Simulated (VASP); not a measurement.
# YCu (Pm-3m) in VASP: single point with PBEsol

Aim: the single point of YCu with PBEsol.

Everything below comes from runs of VASP 6.6.1. Logs are shortened: lines on timing, memory, paths and dates and some standing lists are left out, and cuts for length are marked.

## (1) The cell of the first run

Symmetry: Pm-3m, No. 221, cubic system. The conventional cell has a = 3.539 Å, b = 3.539 Å, c = 3.539 Å, α = 90.00°, β = 90.00°, γ = 90.00°. Within 4.0 Å of Y (site symmetry m-3m) lie 8 Cu at 3.07 Å and 6 Y at 3.54 Å. Within 4.0 Å of Cu (site symmetry m-3m) lie 8 Y at 3.07 Å and 6 Cu at 3.54 Å.

## (2) Single point, PBEsol

Contents of INCAR:

```
  ALGO = Normal
  EDIFF = 1E-6
  ENCUT = 600
  GGA = PS
  GGA_COMPAT = F
  ISIF = 2
  ISMEAR = -1
  LASPH = T
  LCHARG = F
  LREAL = F
  LWAVE = F
  NBANDS = 18
  NELM = 120
  PREC = Accurate
  SIGMA = 0.0142
```

Contents of KPOINTS:

```
k-points
0
Gamma
  10 10 10
```

Contents of POSCAR:

```
YCu
1.0
    3.5393630000      0.0000000000      0.0000000000
    0.0000000000      3.5393630000      0.0000000000
    0.0000000000      0.0000000000      3.5393630000
Y Cu
1 1
Direct
    0.5000000000      0.5000000000      0.5000000000
    0.0000000000      0.0000000000      0.0000000000
```

Potentials or basis: VASP PAW PBE potentials, release 64 (Y_sv, Cu).

Command:

```
$ cat potpaw_PBE.64/Y_sv/POTCAR potpaw_PBE.64/Cu/POTCAR > POTCAR
$ mpirun -np 1 vasp_std > vasp.out
```

OUTCAR:

```text
EDIFF = 1E-6
   ENCUT = 600
   GGA = PS
   ISIF = 2
   ISMEAR = -1
   LASPH = T
   LREAL = F
   NELM = 120
   PREC = Accurate

 ion  position               nearest neighbor table
   1  0.500  0.500  0.500-   2 3.07   2 3.07   2 3.07   2 3.07   2 3.07   2 3.07   2 3.07   2 3.07

   2  0.000  0.000  0.000-   1 3.07   1 3.07   1 3.07   1 3.07   1 3.07   1 3.07   1 3.07   1 3.07

  LATTYP: Found a simple cubic cell.
 ALAT       =     3.5393630000

  Lattice vectors:

 A1 = (   3.5393630000,   0.0000000000,   0.0000000000)
 A2 = (   0.0000000000,   3.5393630000,   0.0000000000)
 A3 = (   0.0000000000,   0.0000000000,   3.5393630000)

Analysis of symmetry for initial positions (statically):
=====================================================================
 Subroutine PRICEL returns:
 Original cell was already a primitive cell.

 Routine SETGRP: Setting up the symmetry group for a
 simple cubic supercell.

 Subroutine GETGRP returns: Found 48 space group operations
 (whereof 48 operations were pure point group operations)
 out of a pool of 48 trial point group operations.

The static configuration has the point symmetry O_h .

Analysis of symmetry for dynamics (positions and initial velocities):
=====================================================================
 Subroutine PRICEL returns:
 Original cell was already a primitive cell.

 Routine SETGRP: Setting up the symmetry group for a
 simple cubic supercell.

 Subroutine GETGRP returns: Found 48 space group operations
 (whereof 48 operations were pure point group operations)
 out of a pool of 48 trial point group operations.

The dynamic configuration has the point symmetry O_h .

 Subroutine INISYM returns: Found 48 space group operations
 (whereof 48 operations are pure point group operations),
 and found     1 'primitive' translations

----------------------------------------------------------------------------------------

                                     Primitive cell

  volume of cell :      44.3379

  direct lattice vectors                    reciprocal lattice vectors
     3.539363000  0.000000000  0.000000000     0.282536716  0.000000000  0.000000000
     0.000000000  3.539363000  0.000000000     0.000000000  0.282536716  0.000000000
     0.000000000  0.000000000  3.539363000     0.000000000  0.000000000  0.282536716

  length of vectors
     3.539363000  3.539363000  3.539363000     0.282536716  0.282536716  0.282536716

  position of ions in fractional coordinates (direct lattice)
     0.500000000  0.500000000  0.500000000
     0.000000000  0.000000000  0.000000000

  ion indices of the primitive-cell ions
   primitive index   ion index
                 1           1
                 2           2

----------------------------------------------------------------------------------------

 KPOINTS: k-points

Automatic generation of k-mesh.
 Grid dimensions read from file:
 generate k-points for:   10   10   10

 Generating k-lattice:

  Cartesian coordinates                     Fractional coordinates (reciprocal lattice)
     0.028253672  0.000000000  0.000000000     0.100000000  0.000000000  0.000000000
     0.000000000  0.028253672  0.000000000     0.000000000  0.100000000  0.000000000
     0.000000000  0.000000000  0.028253672     0.000000000  0.000000000  0.100000000

  Length of vectors
     0.028253672  0.028253672  0.028253672

  Shift w.r.t. Gamma in fractional coordinates (k-lattice)
     0.000000000  0.000000000  0.000000000

 Subroutine IBZKPT returns following result:
 ===========================================

 Found     56 irreducible k-points:

 Following reciprocal coordinates:
            Coordinates               Weight
  0.000000  0.000000  0.000000      1.000000
  0.100000  0.000000  0.000000      6.000000
  0.200000  0.000000  0.000000      6.000000
  0.300000  0.000000  0.000000      6.000000
  0.400000  0.000000  0.000000      6.000000
  0.500000  0.000000  0.000000      3.000000
[... 16 lines left out ...]
  0.200000  0.100000  0.100000     24.000000
  0.300000  0.100000  0.100000     24.000000
 [... further k-points ...]
   k-points           NKPTS =     56   k-points in BZ     NKDIM =     56   number of bands    NBANDS=     18
   number of dos      NEDOS =    301   number of ions     NIONS =      2
   total plane-waves  NPLWV =  21952
   dimension x,y,z NGX =    28 NGY =   28 NGZ =   28
   dimension x,y,z NGXF=    56 NGYF=   56 NGZF=   56
   ions per type =               1   1
   NGX,Y,Z   is equivalent  to a cutoff of  13.15, 13.15, 13.15 a.u.
   NGXF,Y,Z  is equivalent  to a cutoff of  26.30, 26.30, 26.30 a.u.
 SYSTEM =  unknown system
   PREC   = accura    normal or accurate (medium, high low for compatibility)
   ISTART =      0    job   : 0-new  1-cont  2-samecut
   ICHARG =      2    charge: 1-file 2-atom 10-const
   ISPIN  =      1    spin polarized calculation?
   LNONCOLLINEAR =      F non collinear calculations
   LSORBIT =      F    spin-orbit coupling
   LASPH  =      T    aspherical Exc in radial PAW
   ENCUT  =  600.0 eV  44.10 Ry    6.64 a.u.   7.07  7.07  7.07*2*pi/ulx,y,z
   NELM   =    120;   NELMIN=  2; NELMDL= -5     # of ELM steps
   EDIFF  = 0.1E-05   stopping-criterion for ELM
   LREAL  =      F    real-space projection
   EDIFFG = 0.1E-04   stopping-criterion for IOM
   NSW    =      0    number of steps for IOM
   IBRION =     -1    ionic relax: 0-MD 1-quasi-New 2-CG
   NFREE  =      0    steps in history (QN), initial steepest desc. (CG)
   ISIF   =      2    stress and relaxation
   ISYM   =      2    0-nonsym 1-usesym 2-fastsym
   POTIM  = 0.5000    time-step for ionic-motion
   TEBEG  =    0.0;   TEEND  =   0.0 temperature during run
   PSTRESS=    0.0 pullay stress
   NELECT =      22.0000    total number of electrons
   NUPDOWN=      -1.0000    fix difference up-down
   EMIN   =  10.00;   EMAX   =-10.00  energy-range for DOS
   EFERMI =   0.00;   METHOD = LEGACY
   ISMEAR =    -1;   SIGMA  =   0.01  broadening in eV -4-tet -1-fermi 0-gaus
   EFERMI_NEDOS =   21; number of points for ismear=-14 and -15
   IALGO  =     38    algorithm
   IMIX   =      4    mixing-type and parameters
     AMIX     =   0.40;   BMIX     =  1.00
     AMIX_MAG =   1.60;   BMIX_MAG =  1.00
  volume/ion in A,a.u.               =      22.17       149.60
  Fermi-wavevector in a.u.,A,eV,Ry     =   1.296057  2.449192 22.854557  1.679763
  Thomas-Fermi vector in A             =   2.427537
   LORBIT       =      0    0 simple, 1 ext, 2 COOP (PROOUT), +10 PAW based schemes
   GGA     = PS    functional components
   LHFCALC =     F    Hartree Fock is set to
   AEXX    =    0.0000 exact exchange contribution
   IVDW    =     0    specifies the selected vdW correction
   LEPSILON=     F    determine dielectric tensor
   LRPA    =     F    only Hartree local field effects (RPA)
 non-spin polarized calculation
  energy-cutoff  :      600.00
  volume of cell :       44.34
 maximum number of plane-waves:      1498
   NGX = 15   NGY = 15   NGZ = 15

 number of electron      21.9999994 magnetization

 Free energy of the ion-electron system (eV)
  ---------------------------------------------------
  ext. energy  EPLUGINS =         0.00000000
  ---------------------------------------------------
  free energy    TOTEN  =       -11.49541946 eV

  energy without entropy =      -11.49495228  energy(sigma->0) =      -11.49518587

 E-fermi :   4.1617     XC(G=0): -10.5290

 val. band max:        4.1194611156   @ k =   0.3000   0.3000   0.3000
 cond. band min:       4.1956221511   @ k =   0.3000   0.3000   0.2000
 fundamental gap:      0.0761610355
 Fermi energy:         4.1617163585

 k-point     1 :       0.0000    0.0000    0.0000
  band No.  band energies     occupation
      1     -38.6132      2.00000
      2     -18.4505      2.00000
      3     -18.4505      2.00000
      4     -18.4505      2.00000
      5      -2.1300      2.00000
      6       0.7919      2.00000
[... 10 lines left out ...]
     17       9.8960      0.00000
     18       9.8960      0.00000

 k-point     2 :       0.1000    0.0000    0.0000
  band No.  band energies     occupation
      1     -38.6107      2.00000
      2     -18.4864      2.00000
      3     -18.4475      2.00000
      4     -18.4475      2.00000
      5      -1.9747      2.00000
      6       0.8228      2.00000
[... 10 lines left out ...]
     17      10.6266      0.00000
     18      10.6266      0.00000

 k-point     3 :       0.2000    0.0000    0.0000
  band No.  band energies     occupation
      1     -38.6041      2.00000
      2     -18.5792      2.00000
      3     -18.4397      2.00000
      4     -18.4397      2.00000
      5      -1.5264      2.00000
      6       0.9060      2.00000
[... 10 lines left out ...]
     17      11.8206      0.00000
     18      11.8206      0.00000

 k-point     4 :       0.3000    0.0000    0.0000
  band No.  band energies     occupation
      1     -38.5959      2.00000
      2     -18.6914      2.00000
      3     -18.4301      2.00000
      4     -18.4301      2.00000
      5      -0.8337      2.00000
      6       1.0137      2.00000
[... 375 lines left out ...]
      4     -18.4776      2.00000
      5      -1.6746      2.00000
      6       0.8977      2.00000
[... 10 lines left out ...]
     17      10.5551      0.00000
     18      10.7462      0.00000

 k-point    23 :       0.2000    0.1000    0.1000
  band No.  band energies     occupation
      1     -38.5991      2.00000
      2     -18.5719      2.00000
      3     -18.4734      2.00000
      4     -18.4695      2.00000
      5      -1.2488      2.00000
      6       0.9651      2.00000
[... 10 lines left out ...]
     17      11.4376      0.00000
     18      11.7373      0.00000

 k-point    24 :       0.3000    0.1000    0.1000
  band No.  band energies     occupation
      1     -38.5910      2.00000
      2     -18.6825      2.00000
      3     -18.4627      2.00000
      4     -18.4594      2.00000
      5      -0.6004      2.00000
      6       1.0518      2.00000
[... 10 lines left out ...]
     17      12.2246      0.00000
     18      12.8696      0.00000

 [... further k-points ...]

------------------------ aborting loop because EDIFF is reached ----------------------------------------

  FORCE on cell =-STRESS in cart. coord.  units (eV):
  Direction    XX          YY          ZZ          XY          YZ          ZX
  --------------------------------------------------------------------------------------
  -------------------------------------------------------------------------------------
  Total       -1.7073543     -1.7073543     -1.7073543      0.0000000      0.0000000      0.0000000
  in kB      -61.6962720    -61.6962720    -61.6962720      0.0000000      0.0000000      0.0000000
  external PRESSURE =     -61.6962720 kB  Pullay stress =       0.0000000 kB

 VOLUME and BASIS-vectors are now :
 -----------------------------------------------------------------------------
  energy-cutoff  :      600.00
  volume of cell :       44.34
      direct lattice vectors                 reciprocal lattice vectors
     3.539363000  0.000000000  0.000000000     0.282536716  0.000000000  0.000000000
     0.000000000  3.539363000  0.000000000     0.000000000  0.282536716  0.000000000
     0.000000000  0.000000000  3.539363000     0.000000000  0.000000000  0.282536716

 POSITION                                       TOTAL-FORCE (eV/Angst)
 -----------------------------------------------------------------------------------
      1.76968      1.76968      1.76968         0.000000      0.000000      0.000000
      0.00000      0.00000      0.00000         0.000000      0.000000      0.000000
 -----------------------------------------------------------------------------------
    total drift:                               -0.000000      0.000000      0.000000

  FREE ENERGIE OF THE ION-ELECTRON SYSTEM (eV)
  ---------------------------------------------------
  free  energy   TOTEN  =       -11.4954194578 eV

  energy  without entropy=      -11.4949522775  energy(sigma->0) =      -11.49518587
```

Run time: 57 s. Hardware: 1 thread of Intel Xeon 8481C, shared host; peak memory 0.21 GiB.

Results:

```
Free energy            : -11.4954 eV
Pressure               : -6.2 GPa
Band gap on the k mesh : zero (bands 11 and 12 overlap by 2.04 eV)
```

Caveat: the cell stands under tension; the PAW data sets were made with another functional, which shifts forces and pressure a little.

The gap in the log of VASP goes by the Fermi energy; the results here count the filled bands.